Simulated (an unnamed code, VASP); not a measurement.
## PtS2: VASP beside the unnamed code

Aim: how closely do two programs agree when they are given the same cell, functional and k mesh? The cell is taken from a series of runs on this material, whose earlier steps may have relaxed, scaled, displaced or heated it; both programs get it as it stands.

Calculated with the unnamed code; plane waves, with VASP 6.6.1 beside it; PBEsol.

### Step 1. Set-up

The cell holds 3 atoms: 1 Pt and 2 S. Cell: a = 3.536 Å, b = 3.562 Å, c = 29.504 Å, α = 90.0°, β = 90.0°, γ = 119.8°. Vacuum lies along c.

### Step 2. VASP: zone-centre phonons, PBEsol, pair 1

Second derivatives magnify differences that forces hide, and they need a tight electronic threshold.

Lines of VASP's logs that name or quote its potential files are left out.

File INCAR:

```
SYSTEM = PtS2
PREC = Accurate
ENCUT = 500
EDIFF = 1E-08
NELM = 120
ISMEAR = 0
SIGMA = 0.01
LREAL = .FALSE.
ALGO = Normal
GGA = PS
NBANDS = 17
LASPH = .TRUE.
LORBIT = 11
LWAVE = .FALSE.
LCHARG = .FALSE.
ISIF = 2
IBRION = 8
GGA_COMPAT = .FALSE.
EFERMI = MIDGAP
NELMDL = -8
KPAR = 2
```

File POSCAR:

```
PtS2
1.0
    3.5358486852      0.0000000000      0.0000000000
   -1.7679243426      3.0927561331      0.0000000000
    0.0000000000      0.0000000000     29.5040000000
Pt S
1 2
Direct
    0.0000000000      0.0000000000      0.3389370933
    0.3323007448      0.6646014895      0.3798307186
    0.6676992552      0.3353985105      0.2980434680
```

File KPOINTS:

```
Automatic mesh
0
Gamma
9 9 1
0 0 0
```

PAW data sets: Pt and S (PBE family, release 64).

On the command line:

```console
$ mpirun -np 2 vasp_std
```

Numbers of over 12 decimals in the logs are rounded to 6 here.

Output:

```text
[banner, memory and clock lines left out]
running    2 mpi-ranks, on    1 nodes
 distrk:  each k-point on    1 cores,    2 groups
 distr:  one band on    1 cores,    1 groups

 POSCAR found type information on POSCAR PtS
 POSCAR found :  2 types and       3 ions
|                                                                             |
|               ----> ADVICE to this user running VASP <----                  |
|                                                                             |
|     You enforced a specific xc type in the INCAR file but a different       |
|     [... a line on the potential file left out ...]
|     I HOPE YOU KNOW WHAT YOU ARE DOING!                                     |
|                                                                             |

 LDA part: xc-table for (Slater+PW92), standard interpolation
 POSCAR, INCAR and KPOINTS ok, starting setup
 FFT: planning ... GRIDC
 FFT: planning ... GRID_SOFT
 FFT: planning ... GRID
 WAVECAR not read
 entering main loop
       N       E                     dE             d eps       ncg     rms          rms(c)
DAV:   1     0.176337045420E+03    0.17634E+03   -0.68711E+03   850   0.884E+02
DAV:   2     0.229357528736E+01   -0.17404E+03   -0.16383E+03  1404   0.166E+02
DAV:   3    -0.179500237286E+02   -0.20244E+02   -0.19966E+02  1111   0.723E+01
DAV:   4    -0.183161952372E+02   -0.36617E+00   -0.36551E+00  1216   0.116E+01
DAV:   5    -0.183232941151E+02   -0.70989E-02   -0.70975E-02  1233   0.154E+00
DAV:   6    -0.183235731932E+02   -0.27908E-03   -0.27907E-03  1258   0.287E-01
DAV:   7    -0.183235818855E+02   -0.86923E-05   -0.86923E-05  1238   0.428E-02
DAV:   8    -0.183235824124E+02   -0.52696E-06   -0.52692E-06  1291   0.958E-03    0.182E+01
DAV:   9    -0.171839089052E+02    0.11397E+01   -0.74612E+00  1007   0.252E+01    0.113E+01
DAV:  10    -0.170197253215E+02    0.16418E+00   -0.20339E+00   944   0.142E+01    0.437E+00
DAV:  11    -0.169401948636E+02    0.79530E-01   -0.17222E-01  1059   0.417E+00    0.970E-01
DAV:  12    -0.169350245280E+02    0.51703E-02   -0.35508E-02  1121   0.158E+00    0.279E-01
DAV:  13    -0.169352178109E+02   -0.19328E-03   -0.20267E-03  1098   0.318E-01    0.325E-01
DAV:  14    -0.169353351744E+02   -0.11736E-03   -0.41727E-04  1125   0.179E-01    0.376E-01
[...]
DAV:  28    -0.169354067705E+02   -0.21845E-06   -0.64493E-09   994   0.444E-04    0.207E-03
DAV:  29    -0.169354070021E+02   -0.23156E-06   -0.25233E-08   946   0.794E-04    0.280E-04
DAV:  30    -0.169354070852E+02   -0.83149E-07   -0.22796E-09   994   0.298E-04    0.490E-04
DAV:  31    -0.169354071688E+02   -0.83521E-07   -0.40930E-10   888   0.122E-04    0.265E-04
DAV:  32    -0.169354072238E+02   -0.55007E-07   -0.95479E-10   902   0.148E-04    0.532E-05
DAV:  33    -0.169354072376E+02   -0.13833E-07    0.17878E-10   982   0.482E-05    0.767E-05
DAV:  34    -0.169354072524E+02   -0.14813E-07    0.14106E-10   873   0.367E-05    0.106E-05
DAV:  35    -0.169354072620E+02   -0.95902E-08    0.16858E-10   859   0.311E-05
   1 F= -.16935407E+02 E0= -.16935407E+02  d E =0.000000E+00
 Linear response reoptimize wavefunctions to high precision
DAV:   1    -0.169354072704E+02   -0.83523E-08    0.17944E-10   827   0.229E-05
DAV:   2    -0.169354072704E+02   -0.14552E-10    0.23417E-10   905   0.542E-06
 Linear response DOF=           6
 Linear response progress:
  Degree of freedom:   1/  6
       N       E                     dE             d eps       ncg     rms          rms(c)
RMM:   1    -0.251734111346E+00   -0.25173E+00   -0.24799E-01  1572   0.337E+00
RMM:   2    -0.242671260598E+00    0.90629E-02   -0.86055E-03  1344   0.567E-01    0.244E-01
[...]
RMM:   4    -0.242832420218E+00   -0.53052E-03   -0.10458E-03  1373   0.176E-01    0.275E-02
RMM:   5    -0.242792508445E+00    0.39912E-04   -0.94089E-05  1367   0.607E-02    0.102E-02
RMM:   6    -0.242816161269E+00   -0.23653E-04   -0.38263E-06  1473   0.130E-02    0.183E-03
RMM:   7    -0.242802709371E+00    0.13452E-04   -0.81931E-07  1488   0.533E-03    0.116E-03
RMM:   8    -0.242792309106E+00    0.10400E-04   -0.13566E-07  1468   0.190E-03    0.163E-04
RMM:   9    -0.242790836633E+00    0.14725E-05    0.24605E-08  1541   0.500E-04    0.107E-04
RMM:  10    -0.242791024926E+00   -0.18829E-06   -0.50900E-08  1525   0.160E-04    0.531E-05
RMM:  11    -0.242791302691E+00   -0.27776E-06   -0.14299E-07  1575   0.530E-05    0.303E-05
RMM:  12    -0.242791607373E+00   -0.30468E-06   -0.88702E-08  1517   0.555E-05    0.393E-06
RMM:  13    -0.242791677435E+00   -0.70062E-07   -0.93503E-08  1612   0.229E-05    0.354E-06
RMM:  14    -0.242791653081E+00    0.24354E-07   -0.11085E-08  1527   0.129E-05    0.176E-06
RMM:  15    -0.242791644123E+00    0.89579E-08    0.18807E-08  1523   0.123E-05    0.189E-07
 first order change of Fermi-energy   0.75480E-03
 force on displaced ion       1 direction 1 : -17.995   0.000   0.000
 Linear response progress:
  Degree of freedom:   2/  6
       N       E                     dE             d eps       ncg     rms          rms(c)
RMM:   1    -0.251967492355E+00   -0.25197E+00   -0.24870E-01  1574   0.337E+00
RMM:   2    -0.242788843037E+00    0.91786E-02   -0.85333E-03  1343   0.566E-01    0.244E-01
RMM:   3    -0.242418743529E+00    0.37010E-03   -0.63077E-04  1323   0.151E-01    0.148E-01
[...]
RMM:   4    -0.288288286664E+00   -0.29528E-03   -0.77698E-04  1489   0.150E-01    0.573E-02
RMM:   5    -0.288445304811E+00   -0.15702E-03   -0.10063E-04  1516   0.527E-02    0.227E-02
RMM:   6    -0.288461952075E+00   -0.16647E-04   -0.21315E-05  1446   0.239E-02    0.838E-03
RMM:   7    -0.288444058467E+00    0.17894E-04   -0.62980E-06  1527   0.132E-02    0.284E-03
RMM:   8    -0.288422635135E+00    0.21423E-04   -0.73106E-07  1517   0.509E-03    0.866E-04
RMM:   9    -0.288419597012E+00    0.30381E-05   -0.13742E-07  1501   0.163E-03    0.288E-04
RMM:  10    -0.288420222094E+00   -0.62508E-06   -0.81819E-08  1544   0.406E-04    0.238E-04
RMM:  11    -0.288420998763E+00   -0.77667E-06   -0.25599E-07  1532   0.469E-04    0.130E-04
RMM:  12    -0.288420944669E+00    0.54094E-07    0.22244E-07  1604   0.365E-04    0.157E-04
RMM:  13    -0.288420463943E+00    0.48073E-06    0.16570E-07  1600   0.357E-04    0.428E-05
RMM:  14    -0.288420417044E+00    0.46899E-07    0.97684E-08  1588   0.138E-04    0.393E-05
RMM:  15    -0.288420505712E+00   -0.88668E-07   -0.33347E-09  1612   0.674E-05    0.222E-05
RMM:  16    -0.288420641400E+00   -0.13569E-06   -0.35316E-09  1636   0.682E-05    0.133E-05
RMM:  17    -0.288420681341E+00   -0.39941E-07   -0.98765E-08  1631   0.403E-05    0.196E-05
RMM:  18    -0.288420583499E+00    0.97842E-07   -0.32252E-08  1624   0.321E-05    0.307E-06
RMM:  19    -0.288420562054E+00    0.21446E-07   -0.53577E-08  1618   0.169E-05    0.318E-06
RMM:  20    -0.288420580629E+00   -0.18575E-07   -0.42077E-08  1531   0.158E-05    0.129E-06
RMM:  21    -0.288420579462E+00    0.11672E-08   -0.24987E-08  1431   0.117E-05    0.889E-07
 first order change of Fermi-energy   0.15434E-03
 force on displaced ion       1 direction 3 :   0.000   0.053 -18.919
 Linear response progress:
  Degree of freedom:   4/  6
       N       E                     dE             d eps       ncg     rms          rms(c)
RMM:   1    -0.988145606347E-01   -0.98815E-01    0.19129E-02  3399   0.205E+00
RMM:   2    -0.969546306752E-01    0.18599E-02   -0.28419E-03  2302   0.330E-01    0.157E-01
RMM:   3    -0.970328852436E-01   -0.78255E-04   -0.12036E-04  2276   0.692E-02    0.855E-02
RMM:   4    -0.971915320715E-01   -0.15865E-03   -0.46318E-05  2410   0.390E-02    0.109E-02
RMM:   5    -0.971691169963E-01    0.22415E-04   -0.19720E-06  2512   0.850E-03    0.431E-03
RMM:   6    -0.971496564743E-01    0.19461E-04   -0.37538E-07  2509   0.319E-03    0.120E-03
RMM:   7    -0.971563599098E-01   -0.67034E-05    0.13171E-08  2484   0.113E-03    0.279E-04
RMM:   8    -0.971567550274E-01   -0.39512E-06    0.15478E-07  2564   0.312E-04    0.846E-05
RMM:   9    -0.971566471764E-01    0.10785E-06    0.91004E-08  2550   0.987E-05    0.451E-05
RMM:  10    -0.971565992336E-01    0.47943E-07    0.17110E-08  2477   0.901E-05    0.934E-06
RMM:  11    -0.971566830885E-01   -0.83855E-07   -0.53071E-08  2661   0.323E-05    0.601E-06
RMM:  12    -0.971567074401E-01   -0.24352E-07    0.53240E-08  2504   0.239E-05    0.306E-06
RMM:  13    -0.971567253344E-01   -0.17894E-07    0.52157E-08  2448   0.233E-05    0.711E-07
RMM:  14    -0.971567229434E-01    0.23909E-08    0.41211E-08  2380   0.203E-05    0.438E-07
 first order change of Fermi-energy  -0.59443E-03
 force on displaced ion       2 direction 1 :  -9.779   0.003   0.000
 Linear response progress:
  Degree of freedom:   5/  6
       N       E                     dE             d eps       ncg     rms          rms(c)
RMM:   1    -0.992398641519E-01   -0.99240E-01    0.17998E-02  2069   0.205E+00
RMM:   2    -0.971881974006E-01    0.20517E-02   -0.28588E-03  1416   0.331E-01    0.158E-01
RMM:   3    -0.972657261255E-01   -0.77529E-04   -0.12201E-04  1383   0.695E-02    0.860E-02
RMM:   4    -0.974271674775E-01   -0.16144E-03   -0.48624E-05  1470   0.396E-02    0.110E-02
RMM:   5    -0.974044371133E-01    0.22730E-04   -0.28016E-06  1549   0.899E-03    0.457E-03
RMM:   6    -0.973865768038E-01    0.17860E-04   -0.25710E-07  1535   0.375E-03    0.176E-03
RMM:   7    -0.973856729538E-01    0.90385E-06   -0.12815E-07  1541   0.119E-03    0.749E-04
RMM:   8    -0.973909613815E-01   -0.52884E-05   -0.27361E-09  1500   0.822E-04    0.171E-04
RMM:   9    -0.973909248728E-01    0.36509E-07   -0.22295E-08  1573   0.207E-04    0.738E-05
RMM:  10    -0.973906920630E-01    0.23281E-06   -0.10089E-07  1512   0.104E-04    0.138E-05
RMM:  11    -0.973908456871E-01   -0.15362E-06   -0.10891E-07  1602   0.416E-05    0.686E-06
RMM:  12    -0.973908873422E-01   -0.41655E-07    0.23236E-08  1556   0.274E-05    0.253E-06
RMM:  13    -0.973908971885E-01   -0.98463E-08   -0.96581E-09  1553   0.231E-05    0.956E-07
 first order change of Fermi-energy  -0.78827E+00
 force on displaced ion       2 direction 2 :  -0.000  -9.612   0.029
 Linear response progress:
  Degree of freedom:   6/  6
       N       E                     dE             d eps       ncg     rms          rms(c)
RMM:   1    -0.145014843766E+00   -0.14501E+00   -0.29898E-03  2010   0.198E+00
RMM:   2    -0.141731828565E+00    0.32830E-02   -0.27734E-03  1400   0.335E-01    0.249E-01
RMM:   3    -0.141503789823E+00    0.22804E-03   -0.28545E-04  1491   0.891E-02    0.151E-01
RMM:   4    -0.141437944010E+00    0.65846E-04   -0.11995E-04  1526   0.657E-02    0.319E-02
RMM:   5    -0.141465761577E+00   -0.27818E-04   -0.43029E-05  1525   0.353E-02    0.126E-02
RMM:   6    -0.141482113163E+00   -0.16352E-04   -0.19501E-06  1534   0.777E-03    0.489E-03
RMM:   7    -0.141490852400E+00   -0.87392E-05   -0.52530E-07  1537   0.339E-03    0.153E-03
RMM:   8    -0.141491474796E+00   -0.62240E-06   -0.68251E-08  1537   0.124E-03    0.687E-04
RMM:   9    -0.141490968236E+00    0.50656E-06   -0.25448E-08  1531   0.100E-03    0.370E-04
RMM:  10    -0.141493281481E+00   -0.23132E-05   -0.65542E-08  1562   0.309E-04    0.173E-04
RMM:  11    -0.141497615912E+00   -0.43344E-05   -0.25634E-07  1548   0.511E-04    0.761E-05
RMM:  12    -0.141498109646E+00   -0.49373E-06   -0.69515E-07  1617   0.193E-04    0.505E-05
RMM:  13    -0.141499046047E+00   -0.93640E-06   -0.34220E-07  1600   0.242E-04    0.293E-05
RMM:  14    -0.141499248426E+00   -0.20238E-06   -0.28800E-07  1652   0.149E-04    0.293E-05
RMM:  15    -0.141499345993E+00   -0.97567E-07    0.12952E-07  1646   0.802E-05    0.139E-05
RMM:  16    -0.141499343731E+00    0.22619E-08    0.16358E-08  1643   0.579E-05    0.808E-06
 first order change of Fermi-energy  -0.27618E+00
 force on displaced ion       2 direction 3 :  -0.000   0.032 -11.250
 Linear response finished
```

Hardware: 2 MPI ranks of AMD EPYC 9R45 (Zen 5), shared host.

Parts of OUTCAR (step 2):

```text
ion  position               nearest neighbor table
   1  0.000  0.000  0.339-   3 2.38   2 2.38   3 2.38   2 2.38   3 2.38   2 2.38
   2  0.332  0.665  0.380-   1 2.38   1 2.38   1 2.38
   3  0.668  0.335  0.298-   1 2.38   1 2.38   1 2.38

  LATTYP: Found a base centered orthorhombic cell.
 ALAT       =     3.5358486852
 B/A-ratio  =     1.7493713156
 C/A-ratio  =     8.3442484752

 Subroutine GETGRP returns: Found  4 space group operations
 (whereof  2 operations were pure point group operations)

The static configuration has the point symmetry C_1h.
 The point group associated with its full space group is C_2h.

 Found     25 irreducible k-points:

   k-points           NKPTS =     25   k-points in BZ     NKDIM =     25   number of bands    NBANDS=     17

   dimension x,y,z NGX =    28 NGY =   28 NGZ =  216
   dimension x,y,z NGXF=    56 NGYF=   56 NGZF=  432

   ENCUT  =  500.0 eV  36.75 Ry    6.06 a.u.   6.45  6.50 53.79*2*pi/ulx,y,z

   NELECT =      22.0000    total number of electrons

 k-points in reciprocal lattice and weights: Automatic mesh
   0.00000000  0.00000000  0.00000000       0.012
   0.11111111 -0.00000000  0.00000000       0.049
   0.22222222  0.00000000  0.00000000       0.049
   0.33333333  0.00000000  0.00000000       0.049
   0.44444444  0.00000000  0.00000000       0.049
   0.00000000  0.11111111  0.00000000       0.025
   0.11111111  0.11111111  0.00000000       0.049
   0.22222222  0.11111111  0.00000000       0.049
   0.33333333  0.11111111  0.00000000       0.049
[...]
0.00000000  0.44444444  0.00000000       0.025
   0.11111111  0.44444444  0.00000000       0.025

 average (electrostatic) potential at core
       1 -78.2777       2 -95.4627       3 -95.4627

  Total       -0.2931763     -0.7354466     -0.0806772      0.0000000      0.0010714      0.0000000
  in kB       -1.4558587     -3.6520900     -0.4006281      0.0000000      0.0053205      0.0000000
  external PRESSURE =      -1.8361923 kB  Pullay stress =       0.0000000 kB

  energy-cutoff  :      500.00
  volume of cell :      322.64
      direct lattice vectors                 reciprocal lattice vectors
     3.535848685  0.000000000  0.000000000     0.282817532  0.161668097  0.000000000
    -1.767924343  3.092756133  0.000000000     0.000000000  0.323336195  0.000000000
     0.000000000  0.000000000 29.504000000     0.000000000  0.000000000  0.033893709

 POSITION                                       TOTAL-FORCE (eV/Angst)
 -----------------------------------------------------------------------------------
      0.00000      0.00000     10.00000         0.000000      0.000000      0.000000
      0.00000      2.05545     11.20653         0.000000      0.000456     -0.021116
      1.76792      1.03731      8.79347        -0.000000     -0.000456      0.021116
 -----------------------------------------------------------------------------------
    total drift:                               -0.000000     -0.000000     -0.000017

 Eigenvectors and eigenvalues of the dynamical matrix
 ----------------------------------------------------

   1 f  =    9.974548 THz    62.671931 2PiTHz  332.715097 cm-1    41.251396 meV
             X         Y         Z           dx          dy          dz
      0.000000  0.000000 10.000000     0.000000    0.000000    0.000000
      0.000000  2.055450 11.206526    -0.000000    0.009943   -0.707037
      1.767924  1.037306  8.793474    -0.000000   -0.009943    0.707037

   2 f  =    9.783376 THz    61.470764 2PiTHz  326.338295 cm-1    40.460774 meV
             X         Y         Z           dx          dy          dz
      0.000000  0.000000 10.000000     0.000000   -0.018825    0.497304
      0.000000  2.055450 11.206526    -0.000000    0.023131   -0.612888
      1.767924  1.037306  8.793474    -0.000000    0.023131   -0.612888

   3 f  =    9.543865 THz    59.965873 2PiTHz  318.349075 cm-1    39.470237 meV
             X         Y         Z           dx          dy          dz
      0.000000  0.000000 10.000000     0.497497    0.000000   -0.000000
      0.000000  2.055450 11.206526    -0.613391   -0.000000    0.000000
      1.767924  1.037306  8.793474    -0.613391   -0.000000    0.000000

   4 f  =    9.442199 THz    59.327086 2PiTHz  314.957858 cm-1    39.049780 meV
             X         Y         Z           dx          dy          dz
      0.000000  0.000000 10.000000     0.000000   -0.496868   -0.018709
      0.000000  2.055450 11.206526    -0.000000    0.613065    0.023178
      1.767924  1.037306  8.793474    -0.000000    0.613065    0.023178

   5 f  =    8.973318 THz    56.381021 2PiTHz  299.317674 cm-1    37.110645 meV
             X         Y         Z           dx          dy          dz
      0.000000  0.000000 10.000000    -0.000000    0.000000    0.000000
      0.000000  2.055450 11.206526    -0.707107   -0.000000   -0.000000
      1.767924  1.037306  8.793474     0.707107    0.000000   -0.000000

   6 f  =    8.910501 THz    55.986329 2PiTHz  297.222319 cm-1    36.850854 meV
             X         Y         Z           dx          dy          dz
      0.000000  0.000000 10.000000     0.000000   -0.000000    0.000000
      0.000000  2.055450 11.206526     0.000000   -0.707037   -0.009943
      1.767924  1.037306  8.793474    -0.000000    0.707037    0.009943

   7 f/i=    0.001018 THz     0.006396 2PiTHz    0.033956 cm-1     0.004210 meV
             X         Y         Z           dx          dy          dz
      0.000000  0.000000 10.000000     0.867466    0.000000   -0.000000
      0.000000  2.055450 11.206526     0.351784    0.000000   -0.000000
      1.767924  1.037306  8.793474     0.351784    0.000000   -0.000000

   8 f/i=    0.002060 THz     0.012944 2PiTHz    0.068718 cm-1     0.008520 meV
             X         Y         Z           dx          dy          dz
      0.000000  0.000000 10.000000    -0.000000    0.865770    0.056717
      0.000000  2.055450 11.206526    -0.000000    0.350836    0.022955
      1.767924  1.037306  8.793474    -0.000000    0.350836    0.022955

   9 f/i=    0.002947 THz     0.018515 2PiTHz    0.098295 cm-1     0.012187 meV
             X         Y         Z           dx          dy          dz
      0.000000  0.000000 10.000000    -0.000000    0.056657   -0.865518
      0.000000  2.055450 11.206526    -0.000000    0.023028   -0.351146
      1.767924  1.037306  8.793474    -0.000000    0.023028   -0.351146

 ELASTIC MODULI CONTR FROM IONIC RELAXATION (kBar)
 Direction    XX          YY          ZZ          XY          YZ          ZX
 --------------------------------------------------------------------------------
 XX        -182.4692    -96.3715   -162.4552      0.0000     83.5091     -0.0000
 YY         -96.3715   -174.1454   -160.6824      0.0000    -77.3332     -0.0000
 ZZ        -162.4552   -160.6824   -190.1325      0.0000      0.5665     -0.0000
 XY           0.0000      0.0000      0.0000    -45.7457     -0.0000     80.2347
 YZ          83.5091    -77.3332      0.5665     -0.0000   -157.8762      0.0000
 ZX          -0.0000     -0.0000     -0.0000     80.2347      0.0000   -140.7257
 --------------------------------------------------------------------------------
```

(Part 1 of 3 ends here.)

[Lines on the potential files, build, host, timing and source positions are cut from VASP's logs without a mark.]

[Logs are printed without paths, hosts, clocks, repeated set-up lines and the standing remarks that a program may print on its own settings, such as how far it seeks lower states.]

[Hosts, paths, dates, database ids (printed as entryN), source tags and the programs' standing remarks are cut or masked in the printed files.]

[VASP runs that did not converge can be left out without a line of their own.]
